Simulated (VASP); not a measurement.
The system is CaZrN2.

```xyz
4
Lattice="3.5906 0.0000 0.0000 0.0000 3.5906 0.0000 0.0000 0.0000 5.0954" Properties=species:S:1:pos:R:3 pbc="T T T"
Ca    1.7953    1.7953    2.5477
Zr    0.0000    0.0000    0.0000
N     0.0000    1.7953    1.2106
N     1.7953    0.0000    3.8848
```

The cell was built by a generator and needn't be a form met in nature.

| Property | Result |
| --- | --- |
| Program | VASP 6.6.1 |
| Task | relaxation of cell and atoms |
| Functional | PBE |
| Potentials or basis | VASP PAW PBE potentials, release 64 (Ca_sv, Zr_sv, N) |
| Cutoff | 520 eV |
| k mesh | 4 × 4 × 3 |
| Occupations | gaussian, width 0.15 eV |
| Spin | no spin polarisation |

At the start: pressure 1.2 GPa; volume 16.42 Å³/atom.

How do energy, volume and symmetry change on relaxing?

Over 10 steps the energy falls by 102.8 meV/atom and the volume is 17.03 Å³/atom (+3.7 %); space group P-4m2 (No. 115, to 0.05 Å).

The path:
```tsv
step	energy change (eV)	largest force (eV/Å)	pressure (GPa)	volume (Å³)
1	0.0000	2.3732	1.24	65.69
2	-0.3578	0.4265	1.22	66.90
3	-0.3768	0.0851	1.49	67.22
4	-0.3769	0.1187	1.71	67.25
5	-0.3901	0.0161	-1.89	69.18
6	-0.3912	0.0443	-1.01	68.72
7	-0.4054	0.0884	-0.52	68.33
8	-0.4103	0.1493	0.32	67.83
9	-0.4106	0.1404	0.23	67.93
10	-0.4111	0.0341	-0.45	68.13
```

Final structure:
```
Ca Zr N
1.0
     3.53033    0.00000    0.00000
     0.00000    3.53033    0.00000
     0.00000    0.00000    5.46673
Ca Zr N
1 1 2
Direct
  0.50000 0.50000 0.50000
  0.00000 0.00000 0.00000
  0.00000 0.50000 0.21084
  0.50000 0.00000 0.78916
```

Caveat: the k mesh is coarse (spacing up to 0.44 Å⁻¹), so the values aren't converged.

The PBE cell relaxation behind this (4 atoms in its input) needed 28 s on one MPI rank of Intel Xeon 6975P-C (Granite Rapids). Launch command: `mpirun -np 1 vasp_std > vasp.out`. The host was shared, so the time is rough.
